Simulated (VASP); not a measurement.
# CaZn3 (Pm-3m) in VASP: single point with PBE

Aim: the single point of CaZn3 with PBE.

Program: VASP 6.6.1. These are calculated values, not measurements. Logs are shortened: lines on timing, memory, paths and dates and some standing lists are left out, and cuts for length are marked.

## (1) The cell of the first run

The structure is cubic, space group Pm-3m (No. 221). The conventional cell has a = 4.129 Å, b = 4.129 Å, c = 4.129 Å, α = 90.00°, β = 90.00°, γ = 90.00°. Ca (site symmetry m-3m) has 12 Zn at 2.92 Å within 3.8 Å. Zn (site symmetry 4/mmm) has 4 Ca at 2.92 Å and 8 Zn at 2.92 Å within 3.8 Å.

## (2) Single point, PBE

Input file INCAR:

```
PREC = Accurate
ENCUT = 500
EDIFF = 1E-6
ISMEAR = -1
SIGMA = 0.1
LREAL = False
LASPH = True
NELM = 120
ALGO = Normal
ISIF = 2
LWAVE = False
LCHARG = True
GGA = PE
LELF = True
LVHAR = True
NBANDS = 31
GGA_COMPAT = False
```

Input file KPOINTS:

```
regular mesh
0
Gamma
  8 8 8
```

Input file POSCAR:

```
CaZn3
1.0
    4.1290730000      0.0000000000      0.0000000000
    0.0000000000      4.1290730000      0.0000000000
    0.0000000000      0.0000000000      4.1290730000
Ca Zn
1 3
Direct
    0.0000000000      0.0000000000      0.0000000000
    0.0000000000      0.5000000000      0.5000000000
    0.5000000000      0.0000000000      0.5000000000
    0.5000000000      0.5000000000      0.0000000000
```

Potentials or basis: VASP PAW PBE potentials, release 64 (Ca_sv, Zn).

Run with:

```
$ cat potpaw_PBE.64/Ca_sv/POTCAR potpaw_PBE.64/Zn/POTCAR > POTCAR
$ mpirun -np 1 vasp_std > vasp.out
```

OUTCAR:

```text
PREC = Accurate
   ENCUT = 500
   EDIFF = 1E-6
   ISMEAR = -1
   LREAL = False
   LASPH = True
   NELM = 120
   ISIF = 2
   GGA = PE

 ion  position               nearest neighbor table
   1  0.000  0.000  0.000-   2 2.92   3 2.92   4 2.92   2 2.92   3 2.92   2 2.92   4 2.92   2 2.92
                             3 2.92   4 2.92   3 2.92   4 2.92
   2  0.000  0.500  0.500-   1 2.92   3 2.92   4 2.92   1 2.92   4 2.92   1 2.92   3 2.92   1 2.92
                             3 2.92   4 2.92   4 2.92   3 2.92
   3  0.500  0.000  0.500-   1 2.92   2 2.92   4 2.92   1 2.92   4 2.92   2 2.92   4 2.92   4 2.92
                             1 2.92   2 2.92   1 2.92   2 2.92
   4  0.500  0.500  0.000-   1 2.92   2 2.92   3 2.92   2 2.92   3 2.92   1 2.92   3 2.92   3 2.92
                             1 2.92   2 2.92   2 2.92   1 2.92

  LATTYP: Found a simple cubic cell.
 ALAT       =     4.1290730000

  Lattice vectors:

 A1 = (   4.1290730000,   0.0000000000,   0.0000000000)
 A2 = (   0.0000000000,   4.1290730000,   0.0000000000)
 A3 = (   0.0000000000,   0.0000000000,   4.1290730000)

Analysis of symmetry for initial positions (statically):
=====================================================================
 Subroutine PRICEL returns:
 Original cell was already a primitive cell.

 Routine SETGRP: Setting up the symmetry group for a
 simple cubic supercell.

 Subroutine GETGRP returns: Found 48 space group operations
 (whereof 48 operations were pure point group operations)
 out of a pool of 48 trial point group operations.

The static configuration has the point symmetry O_h .

Analysis of symmetry for dynamics (positions and initial velocities):
=====================================================================
 Subroutine PRICEL returns:
 Original cell was already a primitive cell.

 Routine SETGRP: Setting up the symmetry group for a
 simple cubic supercell.

 Subroutine GETGRP returns: Found 48 space group operations
 (whereof 48 operations were pure point group operations)
 out of a pool of 48 trial point group operations.

The dynamic configuration has the point symmetry O_h .

 Subroutine INISYM returns: Found 48 space group operations
 (whereof 48 operations are pure point group operations),
 and found     1 'primitive' translations

----------------------------------------------------------------------------------------

                                     Primitive cell

  volume of cell :      70.3976

  direct lattice vectors                    reciprocal lattice vectors
     4.129073000  0.000000000  0.000000000     0.242185110  0.000000000  0.000000000
     0.000000000  4.129073000  0.000000000     0.000000000  0.242185110  0.000000000
     0.000000000  0.000000000  4.129073000     0.000000000  0.000000000  0.242185110

  length of vectors
     4.129073000  4.129073000  4.129073000     0.242185110  0.242185110  0.242185110

  position of ions in fractional coordinates (direct lattice)
     0.000000000  0.000000000  0.000000000
     0.000000000  0.500000000  0.500000000
     0.500000000  0.000000000  0.500000000
     0.500000000  0.500000000  0.000000000

  ion indices of the primitive-cell ions
   primitive index   ion index
                 1           1
                 2           2
                 3           3
                 4           4

----------------------------------------------------------------------------------------

 KPOINTS: regular mesh

Automatic generation of k-mesh.
 Grid dimensions read from file:
 generate k-points for:    8    8    8

 Generating k-lattice:

  Cartesian coordinates                     Fractional coordinates (reciprocal lattice)
     0.030273139  0.000000000  0.000000000     0.125000000  0.000000000  0.000000000
     0.000000000  0.030273139  0.000000000     0.000000000  0.125000000  0.000000000
     0.000000000  0.000000000  0.030273139     0.000000000  0.000000000  0.125000000

  Length of vectors
     0.030273139  0.030273139  0.030273139

  Shift w.r.t. Gamma in fractional coordinates (k-lattice)
     0.000000000  0.000000000  0.000000000

 Subroutine IBZKPT returns following result:
 ===========================================

 Found     35 irreducible k-points:

 Following reciprocal coordinates:
            Coordinates               Weight
  0.000000  0.000000  0.000000      1.000000
  0.125000  0.000000  0.000000      6.000000
  0.250000  0.000000  0.000000      6.000000
  0.375000  0.000000  0.000000      6.000000
  0.500000  0.000000  0.000000      3.000000
  0.125000  0.125000  0.000000     12.000000
[... 16 lines left out ...]
  0.375000  0.375000  0.125000     24.000000
  0.500000  0.375000  0.125000     24.000000
 [... further k-points ...]
   k-points           NKPTS =     35   k-points in BZ     NKDIM =     35   number of bands    NBANDS=     31
   number of dos      NEDOS =    301   number of ions     NIONS =      4
   total plane-waves  NPLWV =  27000
   dimension x,y,z NGX =    30 NGY =   30 NGZ =   30
   dimension x,y,z NGXF=    60 NGYF=   60 NGZF=   60
   ions per type =               1   3
   NGX,Y,Z   is equivalent  to a cutoff of  12.08, 12.08, 12.08 a.u.
   NGXF,Y,Z  is equivalent  to a cutoff of  24.16, 24.16, 24.16 a.u.
 SYSTEM =  unknown system
   PREC   = accura    normal or accurate (medium, high low for compatibility)
   ISTART =      0    job   : 0-new  1-cont  2-samecut
   ICHARG =      2    charge: 1-file 2-atom 10-const
   ISPIN  =      1    spin polarized calculation?
   LNONCOLLINEAR =      F non collinear calculations
   LSORBIT =      F    spin-orbit coupling
   LASPH  =      T    aspherical Exc in radial PAW
   ENCUT  =  500.0 eV  36.75 Ry    6.06 a.u.   7.53  7.53  7.53*2*pi/ulx,y,z
   NELM   =    120;   NELMIN=  2; NELMDL= -5     # of ELM steps
   EDIFF  = 0.1E-05   stopping-criterion for ELM
   LREAL  =      F    real-space projection
   EDIFFG = 0.1E-04   stopping-criterion for IOM
   NSW    =      0    number of steps for IOM
   IBRION =     -1    ionic relax: 0-MD 1-quasi-New 2-CG
   NFREE  =      0    steps in history (QN), initial steepest desc. (CG)
   ISIF   =      2    stress and relaxation
   ISYM   =      2    0-nonsym 1-usesym 2-fastsym
   POTIM  = 0.5000    time-step for ionic-motion
   TEBEG  =    0.0;   TEEND  =   0.0 temperature during run
   PSTRESS=    0.0 pullay stress
   NELECT =      46.0000    total number of electrons
   NUPDOWN=      -1.0000    fix difference up-down
   EMIN   =  10.00;   EMAX   =-10.00  energy-range for DOS
   EFERMI =   0.00;   METHOD = LEGACY
   ISMEAR =    -1;   SIGMA  =   0.10  broadening in eV -4-tet -1-fermi 0-gaus
   EFERMI_NEDOS =   21; number of points for ismear=-14 and -15
   IALGO  =     38    algorithm
   IMIX   =      4    mixing-type and parameters
     AMIX     =   0.40;   BMIX     =  1.00
     AMIX_MAG =   1.60;   BMIX_MAG =  1.00
  volume/ion in A,a.u.               =      17.60       118.77
  Fermi-wavevector in a.u.,A,eV,Ry     =   1.420610  2.684564 27.458365  2.018133
  Thomas-Fermi vector in A             =   2.541507
   LORBIT       =      0    0 simple, 1 ext, 2 COOP (PROOUT), +10 PAW based schemes
   GGA     = PE    functional components
   LHFCALC =     F    Hartree Fock is set to
   AEXX    =    0.0000 exact exchange contribution
   IVDW    =     0    specifies the selected vdW correction
   LEPSILON=     F    determine dielectric tensor
   LRPA    =     F    only Hartree local field effects (RPA)
 non-spin polarized calculation
  energy-cutoff  :      500.00
  volume of cell :       70.40
 maximum number of plane-waves:      1806
   NGX = 15   NGY = 15   NGZ = 15

 number of electron      45.9999876 magnetization

 Free energy of the ion-electron system (eV)
  ---------------------------------------------------
  ext. energy  EPLUGINS =         0.00000000
  ---------------------------------------------------
  free energy    TOTEN  =        -5.42382462 eV

  energy without entropy =       -5.35658716  energy(sigma->0) =       -5.39020589

 E-fermi :   3.2297     XC(G=0): -10.8693

 val. band max:        3.2289273676   @ k =   0.3750   0.2500   0.0000
 cond. band min:       3.2804034629   @ k =   0.3750   0.2500   0.2500
 fundamental gap:      0.0514760953
 Fermi energy:         3.2297257431

 k-point     1 :       0.0000    0.0000    0.0000
  band No.  band energies     occupation
      1     -37.0211      2.00000
      2     -18.1318      2.00000
      3     -18.1318      2.00000
      4     -18.1318      2.00000
      5      -5.3334      2.00000
      6      -4.4317      2.00000
[... 23 lines left out ...]
     30       9.8990      0.00000
     31       9.8990      0.00000

 k-point     2 :       0.1250    0.0000    0.0000
  band No.  band energies     occupation
      1     -37.0206      2.00000
      2     -18.1440      2.00000
      3     -18.1314      2.00000
      4     -18.1314      2.00000
      5      -5.1866      2.00000
      6      -4.4008      2.00000
[... 23 lines left out ...]
     30       9.1231      0.00000
     31      10.1722      0.00000

 k-point     3 :       0.2500    0.0000    0.0000
  band No.  band energies     occupation
      1     -37.0193      2.00000
      2     -18.1730      2.00000
      3     -18.1304      2.00000
      4     -18.1304      2.00000
      5      -4.7867      2.00000
      6      -4.3682      2.00000
[... 23 lines left out ...]
     30       9.3962      0.00000
     31      10.8629      0.00000

 k-point     4 :       0.3750    0.0000    0.0000
  band No.  band energies     occupation
      1     -37.0181      2.00000
      2     -18.2018      2.00000
      3     -18.1294      2.00000
      4     -18.1294      2.00000
      5      -4.4198      2.00000
      6      -4.3302      2.00000
[... 635 lines left out ...]
     30       9.2315      0.00000
     31       9.7116      0.00000

 k-point    23 :       0.3750    0.3750    0.1250
  band No.  band energies     occupation
      1     -37.0150      2.00000
      2     -18.1904      2.00000
      3     -18.1874      2.00000
      4     -18.1359      2.00000
      5      -4.3155      2.00000
      6      -4.2284      2.00000
[... 23 lines left out ...]
     30       9.5110      0.00000
     31       9.6972      0.00000

 k-point    24 :       0.5000    0.3750    0.1250
  band No.  band energies     occupation
      1     -37.0146      2.00000
      2     -18.1990      2.00000
      3     -18.1870      2.00000
      4     -18.1353      2.00000
      5      -4.2751      2.00000
      6      -4.2333      2.00000
[... 23 lines left out ...]
     30       9.2988      0.00000
     31       9.6760      0.00000

 [... further k-points ...]

------------------------ aborting loop because EDIFF is reached ----------------------------------------

  FORCE on cell =-STRESS in cart. coord.  units (eV):
  Direction    XX          YY          ZZ          XY          YZ          ZX
  --------------------------------------------------------------------------------------
  -------------------------------------------------------------------------------------
  Total        3.7449869      3.7449869      3.7449869     -0.0000000     -0.0000000      0.0000000
  in kB       85.2321024     85.2321024     85.2321024     -0.0000000     -0.0000000      0.0000000
  external PRESSURE =      85.2321024 kB  Pullay stress =       0.0000000 kB

 VOLUME and BASIS-vectors are now :
 -----------------------------------------------------------------------------
  energy-cutoff  :      500.00
  volume of cell :       70.40
      direct lattice vectors                 reciprocal lattice vectors
     4.129073000  0.000000000  0.000000000     0.242185110  0.000000000  0.000000000
     0.000000000  4.129073000  0.000000000     0.000000000  0.242185110  0.000000000
     0.000000000  0.000000000  4.129073000     0.000000000  0.000000000  0.242185110

 POSITION                                       TOTAL-FORCE (eV/Angst)
 -----------------------------------------------------------------------------------
      0.00000      0.00000      0.00000         0.000000      0.000000      0.000000
      0.00000      2.06454      2.06454         0.000000      0.000000      0.000000
      2.06454      0.00000      2.06454         0.000000      0.000000      0.000000
      2.06454      2.06454      0.00000         0.000000      0.000000      0.000000
 -----------------------------------------------------------------------------------
    total drift:                                0.000000      0.000000     -0.000000

  FREE ENERGIE OF THE ION-ELECTRON SYSTEM (eV)
  ---------------------------------------------------
  free  energy   TOTEN  =        -5.4238246219 eV

  energy  without entropy=       -5.3565871625  energy(sigma->0) =       -5.39020589
```

Run time: 92 s. Hardware: 1 thread of Intel Xeon 8481C, shared host; peak memory 0.21 GiB.

Results:

| Item | Value |
| --- | --- |
| Free energy | -5.4238 eV |
| Pressure | 8.5 GPa |
| Band gap on the k mesh | zero (bands 23 and 24 overlap by 1.83 eV) |

Levels at points of the mesh, in eV from the Fermi level:
```csv
k point,band 19,band 20,band 21,band 22,band 23,band 24,band 25,band 26,band 27,band 28
"(0.00, 0.00, 0.00)",-6.74,-6.74,-0.49,-0.49,0.23,0.23,0.23,4.23,4.23,4.23
"(0.50, 0.00, 0.00)",-6.74,-6.23,-5.70,0.43,0.43,0.69,1.94,3.83,3.83,4.29
"(0.50, 0.50, 0.00)",-7.00,-5.13,-3.61,-3.61,-2.45,1.67,1.67,3.88,4.52,4.72
"(0.50, 0.50, 0.50)",-6.82,-2.66,-2.66,-2.66,-2.36,-1.00,-1.00,-1.00,4.92,5.08
```

Caveat: the cell stands under pressure.

The gap in the log of VASP goes by the Fermi energy; the results here count the filled bands.